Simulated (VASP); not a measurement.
# BeAu (Fm-3m) in VASP: a series of runs

Runs on BeAu. Level: PBE. Tasks: single point, relaxation of cell and atoms.

Program: VASP 6.6.1. These are calculated values, not measurements. Logs are shortened: lines on timing, memory, paths and dates and some standing lists are left out, and cuts for length are marked.

### Step 1. The cell of the first run

The structure is cubic, space group Fm-3m (No. 225). The conventional cell has a = 4.549 Å, b = 4.549 Å, c = 4.549 Å, α = 90.00°, β = 90.00°, γ = 90.00°. Be (site symmetry m-3m) has 6 Au at 2.27 Å within 3.0 Å. Within 3.0 Å of Au (site symmetry m-3m) lie 6 Be at 2.27 Å.

The cell was built from a structure type or drawn by symmetry, and may not be a known phase.

### Step 2. Single point, PBE

INCAR

```
SYSTEM = BeAu
PREC = Accurate
ENCUT = 600
EDIFF = 1E-6
ISMEAR = 0
SIGMA = 0.1
LREAL = .FALSE.
LASPH = .TRUE.
NELM = 120
ALGO = Normal
ISIF = 2
LWAVE = .FALSE.
LCHARG = .FALSE.
GGA = PE
NBANDS = 14
GGA_COMPAT = .FALSE.
```

KPOINTS

```
regular mesh
0
G
  6 6 6
  0 0 0
```

POSCAR

```
BeAu
1.0
    0.0000000000      2.2745289800      2.2745289800
    2.2745289800      0.0000000000      2.2745289800
    2.2745289800      2.2745289800      0.0000000000
Be Au
1 1
Direct
    0.0000000000      0.0000000000      0.0000000000
    0.5000000000      0.5000000000      0.5000000000
```

Potentials or basis: VASP PAW PBE potentials, release 64 (Be, Au).

The run is started by

```console
$ cat potpaw_PBE.64/Be/POTCAR potpaw_PBE.64/Au/POTCAR > POTCAR
$ mpirun -np 1 vasp_std > vasp.out
```

OUTCAR:

```text
SYSTEM = BeAu
   PREC = Accurate
   ENCUT = 600
   EDIFF = 1E-6
   ISMEAR = 0
   LREAL = .FALSE.
   LASPH = .TRUE.
   NELM = 120
   ISIF = 2
   GGA = PE

 ion  position               nearest neighbor table
   1  0.000  0.000  0.000-   2 2.27   2 2.27   2 2.27   2 2.27   2 2.27   2 2.27
   2  0.500  0.500  0.500-   1 2.27   1 2.27   1 2.27   1 2.27   1 2.27   1 2.27

  LATTYP: Found a face centered cubic cell.
 ALAT       =     4.5490579600

  Lattice vectors:

 A1 = (   0.0000000000,   2.2745289800,   2.2745289800)
 A2 = (   2.2745289800,   0.0000000000,   2.2745289800)
 A3 = (   2.2745289800,   2.2745289800,   0.0000000000)

Analysis of symmetry for initial positions (statically):
=====================================================================
 Subroutine PRICEL returns:
 Original cell was already a primitive cell.

 Routine SETGRP: Setting up the symmetry group for a
 face centered cubic supercell.

 Subroutine GETGRP returns: Found 48 space group operations
 (whereof 48 operations were pure point group operations)
 out of a pool of 48 trial point group operations.

The static configuration has the point symmetry O_h .

Analysis of symmetry for dynamics (positions and initial velocities):
=====================================================================
 Subroutine PRICEL returns:
 Original cell was already a primitive cell.

 Routine SETGRP: Setting up the symmetry group for a
 face centered cubic supercell.

 Subroutine GETGRP returns: Found 48 space group operations
 (whereof 48 operations were pure point group operations)
 out of a pool of 48 trial point group operations.

The dynamic configuration has the point symmetry O_h .

 Subroutine INISYM returns: Found 48 space group operations
 (whereof 48 operations are pure point group operations),
 and found     1 'primitive' translations

----------------------------------------------------------------------------------------

                                     Primitive cell

  volume of cell :      23.5345

  direct lattice vectors                    reciprocal lattice vectors
     0.000000000  2.274528980  2.274528980    -0.219825733  0.219825733  0.219825733
     2.274528980  0.000000000  2.274528980     0.219825733 -0.219825733  0.219825733
     2.274528980  2.274528980  0.000000000     0.219825733  0.219825733 -0.219825733

  length of vectors
     3.216669732  3.216669732  3.216669732     0.380749338  0.380749338  0.380749338

  position of ions in fractional coordinates (direct lattice)
     0.000000000  0.000000000  0.000000000
     0.500000000  0.500000000  0.500000000

  ion indices of the primitive-cell ions
[... 79 lines left out ...]
   EMIN   =  10.00;   EMAX   =-10.00  energy-range for DOS
   EFERMI =   0.00;   METHOD = LEGACY
   ISMEAR =     0;   SIGMA  =   0.10  broadening in eV -4-tet -1-fermi 0-gaus
   EFERMI_NEDOS =   21; number of points for ismear=-14 and -15
   IALGO  =     38    algorithm
   IMIX   =      4    mixing-type and parameters
     AMIX     =   0.40;   BMIX     =  1.00
     AMIX_MAG =   1.60;   BMIX_MAG =  1.00
  volume/ion in A,a.u.               =      11.77        79.41
  Fermi-wavevector in a.u.,A,eV,Ry     =   1.343243  2.538361 24.549003  1.804301
  Thomas-Fermi vector in A             =   2.471332
   LORBIT       =      0    0 simple, 1 ext, 2 COOP (PROOUT), +10 PAW based schemes
   GGA     = PE    functional components
   LHFCALC =     F    Hartree Fock is set to
   AEXX    =    0.0000 exact exchange contribution
   IVDW    =     0    specifies the selected vdW correction
   LEPSILON=     F    determine dielectric tensor
   LRPA    =     F    only Hartree local field effects (RPA)
 non-spin polarized calculation
 Gauss-broadening in eV      SIGMA  =   0.10
  energy-cutoff  :      600.00
  volume of cell :       23.53
 maximum number of plane-waves:       797
 NGX is ok and might be reduce to    28
   NGX = 13   NGY = 13   NGZ = 13

 number of electron      12.9999999 magnetization

 Free energy of the ion-electron system (eV)
  ---------------------------------------------------
  ext. energy  EPLUGINS =         0.00000000
  ---------------------------------------------------
  free energy    TOTEN  =        -6.33254175 eV

  energy without entropy =       -6.32270568  energy(sigma->0) =       -6.32762371

 E-fermi :  10.0964     XC(G=0): -12.3201

 val. band max:       10.0963023541   @ k =   0.5000   0.5000   0.0000
 cond. band min:      10.1075286703   @ k =  -0.3333   0.1667   0.0000
 fundamental gap:      0.0112263163
 Fermi energy:        10.0964345720

 k-point     1 :       0.0000    0.0000    0.0000
  band No.  band energies     occupation
      1      -1.2853      2.00000
      2       4.1406      2.00000
      3       4.1406      2.00000
      4       4.1406      2.00000
      5       4.6362      2.00000
      6       4.6362      2.00000
      7      15.2395      0.00000
      8      15.2395      0.00000
      9      15.2395      0.00000
     10      21.3709      0.00000
     11      27.9919      0.00000
     12      27.9919      0.00000
     13      27.9919      0.00000
     14      28.4424      0.00000
[... 241 lines left out ...]
      1       2.0627      2.00000
      2       3.1530      2.00000
      3       4.2113      2.00000
      4       4.3272      2.00000
      5       6.1015      2.00000
      6       8.5931      2.00000
      7       9.1152      2.00000
      8      10.6859      0.00000
      9      13.0529      0.00000
     10      21.5956      0.00000
     11      22.7651      0.00000
     12      25.4884      0.00000
     13      28.1615      0.00000
     14      30.8566      0.00000

------------------------ aborting loop because EDIFF is reached ----------------------------------------

  FORCE on cell =-STRESS in cart. coord.  units (eV):
  Direction    XX          YY          ZZ          XY          YZ          ZX
  --------------------------------------------------------------------------------------
  -------------------------------------------------------------------------------------
  Total        4.9696825      4.9696825      4.9696825     -0.0000000      0.0000000     -0.0000000
  in kB      338.3255550    338.3255550    338.3255550     -0.0000000      0.0000000     -0.0000000
  external PRESSURE =     338.3255550 kB  Pullay stress =       0.0000000 kB

 VOLUME and BASIS-vectors are now :
 -----------------------------------------------------------------------------
  energy-cutoff  :      600.00
  volume of cell :       23.53
      direct lattice vectors                 reciprocal lattice vectors
     0.000000000  2.274528980  2.274528980    -0.219825733  0.219825733  0.219825733
     2.274528980  0.000000000  2.274528980     0.219825733 -0.219825733  0.219825733
     2.274528980  2.274528980  0.000000000     0.219825733  0.219825733 -0.219825733

 POSITION                                       TOTAL-FORCE (eV/Angst)
 -----------------------------------------------------------------------------------
      0.00000      0.00000      0.00000        -0.000000      0.000000     -0.000000
      2.27453      2.27453      2.27453         0.000000     -0.000000      0.000000
 -----------------------------------------------------------------------------------
    total drift:                                0.000000      0.000000      0.000000

  FREE ENERGIE OF THE ION-ELECTRON SYSTEM (eV)
  ---------------------------------------------------
  free  energy   TOTEN  =        -6.3325417478 eV

  energy  without entropy=       -6.3227056763  energy(sigma->0) =       -6.32762371
```

Wall time 6.2 s (1 thread of Intel Xeon Platinum 8559C (Emerald Rapids), shared host); peak memory 0.15 GiB.

Results:

```yaml
Free_energy: -6.3325 eV
Pressure: 33.8 GPa
Band_gap_on_the_k_mesh: zero (an odd number of electrons rules out a gap without spin polarisation)
```

Caveat: the k points lie up to 0.40 Å⁻¹ apart, too coarse for converged energies and pressures of a metal; spin-orbit coupling is left out, which moves the levels of the heavy elements.

### Step 3. Single point, PBE

This run uses another cell than the first one, of 14.34 Å³/atom.

INCAR

```
ALGO = Normal ; EDIFF = 1E-6
ENCUT = 600 ; GGA = PE
GGA_COMPAT = False ; ISIF = 2
ISMEAR = 0 ; LASPH = True
LCHARG = True ; LELF = True
LREAL = False ; LVHAR = True
LWAVE = False ; NBANDS = 14
NELM = 120 ; PREC = Accurate
SIGMA = 0.1
```

KPOINTS

```
k-points
0
Gamma
  6 6 6
```

POSCAR

```
BeAu
1.0
    0.0000000000      2.4292276731      2.4292276731
    2.4292276731      0.0000000000      2.4292276731
    2.4292276731      2.4292276731      0.0000000000
Be Au
1 1
Direct
    0.0000000000      0.0000000000      0.0000000000
    0.5000000000      0.5000000000      0.5000000000
```

Potentials or basis: VASP PAW PBE potentials, release 64 (Be, Au).

The run is started by

```console
$ cat potpaw_PBE.64/Be/POTCAR potpaw_PBE.64/Au/POTCAR > POTCAR
$ mpirun -np 1 vasp_std > vasp.out
```

Wall time 7.6 s (1 thread of Intel Xeon Platinum 8559C (Emerald Rapids), shared host); peak memory 0.16 GiB.

The run converged. Its results:

| Property | Result |
| --- | --- |
| Free energy | -6.7824 eV |
| Pressure | 0.0 GPa |
| Band gap on the k mesh | zero (an odd number of electrons rules out a gap without spin polarisation) |

Levels at points of the mesh, in eV from the Fermi level:
```tsv
k point	band 2	band 3	band 4	band 5	band 6	band 7	band 8	band 9	band 10	band 11
(0.00, 0.00, 0.00)	-4.89	-4.89	-4.89	-4.60	-4.60	5.02	5.02	5.02	11.45	14.91
(0.50, 0.00, 0.00)	-5.59	-5.59	-3.83	-3.83	-3.79	-2.11	8.25	8.25	9.15	9.32
(0.50, 0.50, 0.00)	-5.80	-4.10	-3.54	-3.54	-2.87	-0.39	1.61	1.61	7.62	10.94
```

Caveat: the k points lie up to 0.37 Å⁻¹ apart, too coarse for converged energies and pressures of a metal; spin-orbit coupling is left out, which moves the levels of the heavy elements.

### Step 4. Relaxation of cell and atoms, PBE

INCAR

```
SYSTEM = BeAu
PREC = Accurate ; ENCUT = 600
EDIFF = 1E-7 ; ISMEAR = 0
SIGMA = 0.1 ; LREAL = .False.
LASPH = .True. ; NELM = 120
ALGO = Normal ; ISIF = 3
LWAVE = .False. ; LCHARG = .False.
GGA = PE ; IBRION = 2
NSW = 90 ; EDIFFG = -0.04
GGA_COMPAT = .False. ; NELMIN = 4
```

KPOINTS

```
Automatic mesh
0
Gamma
  6 6 6
  0 0 0
```

POSCAR

```
BeAu
1.0
    0.0000000000      2.2745289800      2.2745289800
    2.2745289800      0.0000000000      2.2745289800
    2.2745289800      2.2745289800      0.0000000000
Be Au
1 1
Direct
    0.0000000000      0.0000000000      0.0000000000
    0.5000000000      0.5000000000      0.5000000000
```

The run is started by

```console
$ cat potpaw_PBE.64/Be/POTCAR potpaw_PBE.64/Au/POTCAR > POTCAR
$ mpirun -np 1 vasp_std > vasp.out
```

It took 12 s on 1 thread of Intel Xeon Platinum 8559C (Emerald Rapids), shared host; peak memory 0.16 GiB.

Results (log left out):

```
Free energy                           : -6.7807 eV
Relaxed volume                        : 14.33 Å³/atom
Relaxed cell                          : a = 3.435 Å, b = 3.435 Å, c = 3.435 Å, α = 60.00°, β = 60.00°, γ = 60.00°
Space group after relaxing (to 0.1 Å) : Fm-3m (No. 225)
Energy gained by relaxing             : 224.1 meV/atom
Ionic steps                           : 3
Pressure after relaxing               : 0.0 GPa
Band gap on the k mesh                : zero (an odd number of electrons rules out a gap without spin polarisation)
```

Step by step:
```
step  energy change (eV)  largest force (eV/Å)  pressure (GPa)  volume (Å³)
   1              0.0000                0.0000           33.85        23.53
   2             -0.2688                0.0000          -11.45        33.06
   3             -0.4481                0.0000           -0.03        28.66
```

Final structure:
```xyz
2
Lattice="0.0000 2.4289 2.4289 2.4289 0.0000 2.4289 2.4289 2.4289 0.0000" Properties=species:S:1:pos:R:3 pbc="T T T"
Be    0.0000    0.0000    0.0000
Au    2.4289    2.4289    2.4289
```

Levels at points of the mesh, in eV from the Fermi level:
```tsv
k point	band 3	band 4	band 5	band 6	band 7	band 8	band 9	band 10
(0.00, 0.00, 0.00)	-4.89	-4.89	-4.61	-4.61	5.02	5.02	5.02	11.45
(0.50, 0.00, 0.00)	-5.60	-3.83	-3.83	-3.79	-2.11	8.25	8.25	9.15
(0.50, 0.50, 0.00)	-4.10	-3.54	-3.54	-2.87	-0.39	1.61	1.61	7.63
```

Caveat: the k points lie up to 0.37 Å⁻¹ apart in the final cell, too coarse for converged energies and pressures of a metal; the volume moved by over 15 % at a fixed basis, so the end points are rough; spin-orbit coupling is left out, which moves the levels of the heavy elements.

### Step 5. Overview

```csv
task,cell,gap on the mesh (eV),pressure (GPa)
single point,"a = 3.217 Å, angles 60.0°, 2 atoms",none,33.8
single point,"a = 3.435 Å, angles 60.0°, 2 atoms",none,0.0
relaxation of cell and atoms,"relaxed from a = 3.217 Å, angles 60.0°, 2 atoms",none,0.0
```

Alike in all rows: level PBE; potentials or basis VASP PAW PBE potentials, release 64 (Be, Au); no spin polarisation; k mesh 6 × 6 × 6; cutoff (eV) 600; smearing gaussian 0.1 eV.

Caveats: all runs use coarse meshes; spin-orbit coupling is left out, which moves the levels of the heavy elements; the volume moved by over 15 % at a fixed basis, so the end points are rough (at least some runs).

Absolute energies hang on the potentials; compare differences alone.
